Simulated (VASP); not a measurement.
# HfTe2 in VASP: a series of runs

The runs below take HfTe2 through single point, with PBE+D3(BJ).

Program: VASP 6.6.1. These are calculated values, not measurements. Logs are shortened: lines on timing, memory, paths and dates and some standing lists are left out, and cuts for length are marked.

## (1) The cell of the first run

The cell holds a slab with vacuum, 6 atoms: a = 3.905 Å, b = 3.905 Å, c = 24.680 Å, α = 90.00°, β = 90.00°, γ = 120.00°.

The cell was built by a generator and needn't be a form met in nature.

## (2) Single point, PBE+D3(BJ) (upper layer slid by (0/6, 0/6) of the cell)

Input file INCAR:

```
PREC = Accurate
ENCUT = 520
EDIFF = 1E-6
ISMEAR = 0
SIGMA = 0.1
LREAL = False
LASPH = True
NELM = 100
ALGO = Fast
ISIF = 2
LWAVE = False
LCHARG = False
LDIPOL = True
IDIPOL = 3
DIPOL = 0.5 0.5 0.409
GGA = PE
IVDW = 12
NBANDS = 31
```

Input file KPOINTS:

```
regular mesh
0
Gamma
  9 9 1
```

Input file POSCAR:

```
HfTe2
1.0
    3.9048264397      0.0000000000      0.0000000000
   -1.9524132199      3.3816788942      0.0000000000
    0.0000000000      0.0000000000     24.6799807685
Hf Te
2 4
Direct
    0.0000000000      0.0000000000      0.2550648338
   -0.3333333333      0.3333333333      0.5638167107
    0.3333333333      0.6666666667      0.3277956519
    0.6666666667      0.3333333333      0.1823340157
    0.0000000000      1.0000000000      0.6365475288
    0.3333333333      0.6666666667      0.4910858926
```

Potentials or basis: VASP PAW PBE potentials, release 64 (Hf_pv, Te).

Run with:

```sh
$ cat potpaw_PBE.64/Hf_pv/POTCAR potpaw_PBE.64/Te/POTCAR > POTCAR
$ mpirun -np 1 vasp_std > vasp.out
```

OUTCAR:

```text
PREC = Accurate
   ENCUT = 520
   EDIFF = 1E-6
   ISMEAR = 0
   LREAL = False
   LASPH = True
   NELM = 100
   ISIF = 2
   GGA = PE
   IVDW = 12
 IVDW          = 12

 ion  position               nearest neighbor table
   1  0.000  0.000  0.255-   3 2.88   4 2.88   4 2.88   3 2.88   4 2.88   3 2.88
   2  0.667  0.333  0.564-   6 2.88   5 2.88   6 2.88   5 2.88   5 2.88   6 2.88
   3  0.333  0.667  0.328-   1 2.88   1 2.88   1 2.88
   4  0.667  0.333  0.182-   1 2.88   1 2.88   1 2.88
   5  0.000  0.000  0.637-   2 2.88   2 2.88   2 2.88
   6  0.333  0.667  0.491-   2 2.88   2 2.88   2 2.88

  LATTYP: Found a hexagonal cell.
 ALAT       =     3.9048264397
 C/A-ratio  =     6.3203784213

  Lattice vectors:

 A1 = (   3.9048264397,   0.0000000000,   0.0000000000)
 A2 = (  -1.9524132199,   3.3816788942,   0.0000000000)
 A3 = (   0.0000000000,   0.0000000000,  24.6799807685)

Analysis of symmetry for initial positions (statically):
=====================================================================
 Subroutine PRICEL returns:
 Original cell was already a primitive cell.

 Routine SETGRP: Setting up the symmetry group for a
 hexagonal supercell.

 Subroutine GETGRP returns: Found 12 space group operations
 (whereof  6 operations were pure point group operations)
 out of a pool of 24 trial point group operations.

The static configuration has the point symmetry C_3v.
 The point group associated with its full space group is D_3d.

Analysis of symmetry for dynamics (positions and initial velocities):
=====================================================================
 Subroutine PRICEL returns:
 Original cell was already a primitive cell.

 Routine SETGRP: Setting up the symmetry group for a
 hexagonal supercell.

 Subroutine GETGRP returns: Found 12 space group operations
 (whereof  6 operations were pure point group operations)
 out of a pool of 24 trial point group operations.

The dynamic configuration has the point symmetry C_3v.
 The point group associated with its full space group is D_3d.

 Subroutine INISYM returns: Found 12 space group operations
 (whereof  6 operations are pure point group operations),
 and found     1 'primitive' translations

----------------------------------------------------------------------------------------

                                     Primitive cell

  volume of cell :     325.8959

  direct lattice vectors                    reciprocal lattice vectors
     3.904826440  0.000000000  0.000000000     0.256093328  0.147855552  0.000000000
    -1.952413220  3.381678894  0.000000000     0.000000000  0.295711104  0.000000000
     0.000000000  0.000000000 24.679980768     0.000000000  0.000000000  0.040518670

  length of vectors
     3.904826440  3.904826440 24.679980768     0.295711104  0.295711104  0.040518670

  position of ions in fractional coordinates (direct lattice)
     0.000000000  0.000000000  0.255064834
     0.666666667  0.333333333  0.563816711
     0.333333333  0.666666667  0.327795652
     0.666666667  0.333333333  0.182334016
     0.000000000  0.000000000  0.636547529
     0.333333333  0.666666667  0.491085893

  ion indices of the primitive-cell ions
   primitive index   ion index
                 1           1
                 2           2
                 3           3
                 4           4
                 5           5
                 6           6

----------------------------------------------------------------------------------------

 KPOINTS: regular mesh

Automatic generation of k-mesh.
 Grid dimensions read from file:
 generate k-points for:    9    9    1

 Generating k-lattice:

  Cartesian coordinates                     Fractional coordinates (reciprocal lattice)
     0.028454814  0.016428395  0.000000000     0.111111111  0.000000000  0.000000000
     0.000000000  0.032856789  0.000000000     0.000000000  0.111111111  0.000000000
     0.000000000  0.000000000  0.040518670     0.000000000  0.000000000  1.000000000

  Length of vectors
     0.032856789  0.032856789  0.040518670

  Shift w.r.t. Gamma in fractional coordinates (k-lattice)
     0.000000000  0.000000000  0.000000000

 Subroutine IBZKPT returns following result:
 ===========================================

 Found     12 irreducible k-points:

 Following reciprocal coordinates:
            Coordinates               Weight
  0.000000  0.000000  0.000000      1.000000
  0.111111  0.000000  0.000000      6.000000
  0.222222 -0.000000  0.000000      6.000000
  0.333333 -0.000000  0.000000      6.000000
  0.444444 -0.000000  0.000000      6.000000
  0.111111  0.111111  0.000000      6.000000
  0.222222  0.111111  0.000000     12.000000
  0.333333  0.111111  0.000000     12.000000
  0.444444  0.111111  0.000000      6.000000
  0.222222  0.222222  0.000000      6.000000
  0.333333  0.222222  0.000000     12.000000
  0.333333  0.333333  0.000000      2.000000
   k-points           NKPTS =     12   k-points in BZ     NKDIM =     12   number of bands    NBANDS=     31
   number of dos      NEDOS =    301   number of ions     NIONS =      6
   total plane-waves  NPLWV = 172800
   dimension x,y,z NGX =    30 NGY =   30 NGZ =  192
   dimension x,y,z NGXF=    60 NGYF=   60 NGZF=  384
   ions per type =               2   4
   NGX,Y,Z   is equivalent  to a cutoff of  12.77, 12.77, 12.93 a.u.
   NGXF,Y,Z  is equivalent  to a cutoff of  25.54, 25.54, 25.87 a.u.
 SYSTEM =  unknown system
   PREC   = accura    normal or accurate (medium, high low for compatibility)
   ISTART =      0    job   : 0-new  1-cont  2-samecut
   ICHARG =      2    charge: 1-file 2-atom 10-const
   ISPIN  =      1    spin polarized calculation?
   LNONCOLLINEAR =      F non collinear calculations
   LSORBIT =      F    spin-orbit coupling
   LASPH  =      T    aspherical Exc in radial PAW
   ENCUT  =  520.0 eV  38.22 Ry    6.18 a.u.   7.26  7.26 45.89*2*pi/ulx,y,z
   NELM   =    100;   NELMIN=  2; NELMDL= -5     # of ELM steps
   EDIFF  = 0.1E-05   stopping-criterion for ELM
[... 8 lines left out ...]
   TEBEG  =    0.0;   TEEND  =   0.0 temperature during run
   PSTRESS=    0.0 pullay stress
   NELECT =      44.0000    total number of electrons
   NUPDOWN=      -1.0000    fix difference up-down
   EMIN   =  10.00;   EMAX   =-10.00  energy-range for DOS
   EFERMI =   0.00;   METHOD = LEGACY
   ISMEAR =     0;   SIGMA  =   0.10  broadening in eV -4-tet -1-fermi 0-gaus
   EFERMI_NEDOS =   21; number of points for ismear=-14 and -15
   IALGO  =     68    algorithm
   IMIX   =      4    mixing-type and parameters
     AMIX     =   0.40;   BMIX     =  1.00
     AMIX_MAG =   1.60;   BMIX_MAG =  1.00
  volume/ion in A,a.u.               =      54.32       366.54
  Fermi-wavevector in a.u.,A,eV,Ry     =   0.839846  1.587078  9.596740  0.705341
  Thomas-Fermi vector in A             =   1.954131
   LORBIT       =      0    0 simple, 1 ext, 2 COOP (PROOUT), +10 PAW based schemes
   GGA     = PE    functional components
   LHFCALC =     F    Hartree Fock is set to
   AEXX    =    0.0000 exact exchange contribution
   IVDW    =    12    specifies the selected vdW correction
   LEPSILON=     F    determine dielectric tensor
   LRPA    =     F    only Hartree local field effects (RPA)
 non-spin polarized calculation
 RMM-DIIS sequential band-by-band and
 Gauss-broadening in eV      SIGMA  =   0.10
  energy-cutoff  :      520.00
  volume of cell :      325.90
 maximum number of plane-waves:      8833
 NGX is ok and might be reduce to    30
   NGX = 15   NGY = 15   NGZ = 91

 dipolmoment           0.000000      0.000000      0.000120 electrons x Angstroem

 number of electron      43.9999995 magnetization

 dipolmoment           0.000000      0.000000     -0.000002 electrons x Angstroem

 Free energy of the ion-electron system (eV)
  ---------------------------------------------------
  ext. energy  EPLUGINS =         0.00000000
  ---------------------------------------------------
  free energy    TOTEN  =       -37.30347615 eV

  energy without entropy =      -37.29078793  energy(sigma->0) =      -37.29713204

 E-fermi :   0.8921     XC(G=0):  -5.8142

 val. band max:        0.8501423880   @ k =   0.1111   0.0000   0.0000
 cond. band min:       0.9597003425   @ k =   0.4444  -0.0000   0.0000
 fundamental gap:      0.1095579545
 Fermi energy:         0.8920845639

 k-point     1 :       0.0000    0.0000    0.0000
  band No.  band energies     occupation
      1     -30.5725      2.00000
      2     -30.5725      2.00000
      3     -30.5724      2.00000
      4     -30.5724      2.00000
      5     -30.5698      2.00000
      6     -30.5698      2.00000
[... 23 lines left out ...]
     30       5.1087      0.00000
     31       5.5662      0.00000

 k-point     2 :       0.1111    0.0000    0.0000
  band No.  band energies     occupation
      1     -30.5818      2.00000
      2     -30.5818      2.00000
      3     -30.5746      2.00000
      4     -30.5746      2.00000
      5     -30.5678      2.00000
      6     -30.5678      2.00000
[... 23 lines left out ...]
     30       4.5374      0.00000
     31       4.9737      0.00000

 k-point     3 :       0.2222   -0.0000    0.0000
  band No.  band energies     occupation
      1     -30.6053      2.00000
      2     -30.6053      2.00000
      3     -30.5801      2.00000
      4     -30.5800      2.00000
      5     -30.5626      2.00000
      6     -30.5626      2.00000
[... 23 lines left out ...]
     30       4.4253      0.00000
     31       4.9380      0.00000

 k-point     4 :       0.3333   -0.0000    0.0000
  band No.  band energies     occupation
      1     -30.6318      2.00000
      2     -30.6318      2.00000
      3     -30.5862      2.00000
      4     -30.5862      2.00000
      5     -30.5566      2.00000
      6     -30.5566      2.00000
[... 23 lines left out ...]
     30       4.8985      0.00000
     31       5.2391      0.00000

 k-point     5 :       0.4444   -0.0000    0.0000
  band No.  band energies     occupation
      1     -30.6490      2.00000
      2     -30.6490      2.00000
      3     -30.5903      2.00000
      4     -30.5902      2.00000
      5     -30.5528      2.00000
      6     -30.5528      2.00000
[... 23 lines left out ...]
     30       4.6050      0.00000
     31       5.3654      0.00000

 k-point     6 :       0.1111    0.1111    0.0000
  band No.  band energies     occupation
      1     -30.5973      2.00000
      2     -30.5973      2.00000
      3     -30.5793      2.00000
      4     -30.5793      2.00000
      5     -30.5641      2.00000
      6     -30.5641      2.00000
[... 23 lines left out ...]
     30       4.4908      0.00000
     31       4.5966      0.00000

 k-point     7 :       0.2222    0.1111    0.0000
  band No.  band energies     occupation
      1     -30.6204      2.00000
      2     -30.6203      2.00000
      3     -30.5870      2.00000
      4     -30.5870      2.00000
      5     -30.5586      2.00000
      6     -30.5586      2.00000
[... 23 lines left out ...]
     30       4.2541      0.00000
     31       4.8812      0.00000

 k-point     8 :       0.3333    0.1111    0.0000
  band No.  band energies     occupation
      1     -30.6404      2.00000
      2     -30.6404      2.00000
      3     -30.5939      2.00000
      4     -30.5939      2.00000
      5     -30.5537      2.00000
      6     -30.5537      2.00000
[... 23 lines left out ...]
     30       4.4994      0.00000
     31       5.0224      0.00000

 k-point     9 :       0.4444    0.1111    0.0000
  band No.  band energies     occupation
      1     -30.6483      2.00000
      2     -30.6482      2.00000
      3     -30.5967      2.00000
      4     -30.5967      2.00000
      5     -30.5518      2.00000
      6     -30.5518      2.00000
[... 23 lines left out ...]
     30       4.6049      0.00000
     31       4.8266      0.00000

 k-point    10 :       0.2222    0.2222    0.0000
  band No.  band energies     occupation
      1     -30.6330      2.00000
      2     -30.6330      2.00000
      3     -30.5994      2.00000
      4     -30.5994      2.00000
      5     -30.5541      2.00000
      6     -30.5541      2.00000
[... 23 lines left out ...]
     30       4.1677      0.00000
     31       5.4979      0.00000

 k-point    11 :       0.3333    0.2222    0.0000
  band No.  band energies     occupation
      1     -30.6390      2.00000
      2     -30.6390      2.00000
      3     -30.6097      2.00000
      4     -30.6097      2.00000
      5     -30.5511      2.00000
      6     -30.5511      2.00000
[... 23 lines left out ...]
     30       4.3361      0.00000
     31       5.0430      0.00000

 k-point    12 :       0.3333    0.3333    0.0000
  band No.  band energies     occupation
      1     -30.6272      2.00000
      2     -30.6272      2.00000
      3     -30.6272      2.00000
      4     -30.6272      2.00000
      5     -30.5502      2.00000
      6     -30.5501      2.00000
[... 23 lines left out ...]
     30       4.7415      0.00000
     31       4.7876      0.00000

------------------------ aborting loop because EDIFF is reached ----------------------------------------

 vacuum level on the upper side and lower side of the slab       (xc-potential included)        -0.169        -0.169

 Edisp (eV)   -2.06661

 E8    (eV) :    -1.0219

  FORCE on cell =-STRESS in cart. coord.  units (eV):
  Direction    XX          YY          ZZ          XY          YZ          ZX
  --------------------------------------------------------------------------------------
  -------------------------------------------------------------------------------------
  Total      -0.22087    -0.22087    -0.88362     0.00000    -0.00000    -0.00000
  in kB      -1.08585    -1.08585    -4.34405     0.00000    -0.00000    -0.00000
  external pressure =       -2.17 kB  Pullay stress =        0.00 kB

 VOLUME and BASIS-vectors are now :
 -----------------------------------------------------------------------------
  energy-cutoff  :      520.00
  volume of cell :      325.90
      direct lattice vectors                 reciprocal lattice vectors
     3.904826440  0.000000000  0.000000000     0.256093328  0.147855552  0.000000000
    -1.952413220  3.381678894  0.000000000     0.000000000  0.295711104  0.000000000
     0.000000000  0.000000000 24.679980768     0.000000000  0.000000000  0.040518670

 POSITION                                       TOTAL-FORCE (eV/Angst)
 -----------------------------------------------------------------------------------
      0.00000      0.00000      6.29500         0.000000      0.000000      0.054010
      1.95241      1.12723     13.91499         0.000000     -0.000000     -0.054010
     -0.00000      2.25445      8.08999        -0.000000     -0.000000     -0.021314
      1.95241      1.12723      4.50000         0.000000      0.000000      0.045734
      0.00000      0.00000     15.70998        -0.000000     -0.000000     -0.045734
     -0.00000      2.25445     12.11999         0.000000      0.000000      0.021314
 -----------------------------------------------------------------------------------
    total drift:                               -0.000000      0.000000     -0.000052

  FREE ENERGIE OF THE ION-ELECTRON SYSTEM (eV)
  ---------------------------------------------------
  free  energy   TOTEN  =       -39.3700871185 eV

  energy  without entropy=      -39.3573988957  energy(sigma->0) =      -39.36374301

 vacuum level on the upper side and lower side of the slab         5.506         5.506
```

It took 2.3 min on 1 thread of Intel Xeon 6975P-C (Granite Rapids), shared host; peak memory 0.46 GiB.

What came out:

```
Free energy                : -39.3701 eV
Largest force              : 0.054 eV/Å
Band gap on the k mesh     : none (metal or under the smearing width)
Dispersion energy per atom : -0.344 eV
```

Forces in eV/Å, atoms in the order of the input:
```
Hf   0.000  0.000  0.054
Hf   0.000  0.000 -0.054
Te   0.000  0.000 -0.021
Te   0.000  0.000  0.046
Te   0.000  0.000 -0.046
Te   0.000  0.000  0.021
```

## (3) Single point, PBE+D3(BJ) (upper layer slid by (0/6, 3/6) of the cell)

Input file INCAR:

```
PREC     = Accurate       # precision mode
ENCUT    = 520            # plane-wave cutoff, eV
EDIFF    = 1E-6           # SCF threshold, eV
ISMEAR   = 0              # smearing method
SIGMA    = 0.1            # smearing width, eV
LREAL    = False          # projectors in reciprocal space
LASPH    = True           # aspherical terms in the spheres
NELM     = 100            # most SCF steps
ALGO     = Fast           # electronic algorithm
ISIF     = 2              # what is computed and relaxed
LWAVE    = False          # write WAVECAR
LCHARG   = True           # write CHGCAR
LDIPOL   = True         
IDIPOL   = 3            
DIPOL    = 0.5 0.5 0.409
GGA      = PE             # functional
IVDW     = 12             # dispersion correction
LELF     = True           # ELF
LVHAR    = True         
LVACPOTAV= True         
NBANDS   = 31             # bands
```

KPOINTS is that of step 2.

Input file POSCAR:

```
HfTe2
1.0
    3.9048264397      0.0000000000      0.0000000000
   -1.9524132199      3.3816788942      0.0000000000
    0.0000000000      0.0000000000     24.6799807685
Hf Te
2 4
Direct
    0.0000000000      0.0000000000      0.2550648338
   -0.3333333333      0.8333333333      0.5638167107
    0.3333333333      0.6666666667      0.3277956519
    0.6666666667      0.3333333333      0.1823340157
    0.0000000000      1.5000000000      0.6365475288
    0.3333333333      1.1666666667      0.4910858926
```

Potentials or basis: VASP PAW PBE potentials, release 64 (Hf_pv, Te).

Run with:

```sh
$ cat potpaw_PBE.64/Hf_pv/POTCAR potpaw_PBE.64/Te/POTCAR > POTCAR
$ mpirun -np 1 vasp_std > vasp.out
```

It took 4.6 min on 1 thread of Intel Xeon 6975P-C (Granite Rapids), shared host; peak memory 0.56 GiB.

The run converged. Its results:

```yaml
Free_energy: -39.3919 eV
Largest_force: 0.056 eV/Å
Band_gap_on_the_k_mesh: none (metal or under the smearing width)
Dispersion_energy_per_atom: -0.345 eV
Work_function_of_the_upper_face: 4.75 eV
Work_function_of_the_lower_face: 4.75 eV
```

Forces on the atoms (eV/Å):
```
Hf  -0.003 -0.002  0.046
Hf   0.003  0.002 -0.046
Te  -0.002 -0.001  0.055
Te   0.001  0.001  0.047
Te  -0.001 -0.001 -0.047
Te   0.002  0.001 -0.055
```

Levels at points of the mesh, in eV from the Fermi level:
```tsv
k point	band 18	band 19	band 20	band 21	band 22	band 23	band 24	band 25	band 26	band 27
(0.00, 0.00, 0.00)	-1.16	0.50	0.52	0.54	0.55	0.88	1.03	1.03	1.03	1.03
```

The run has no spin-orbit coupling, so splittings on Hf, Te are missing.
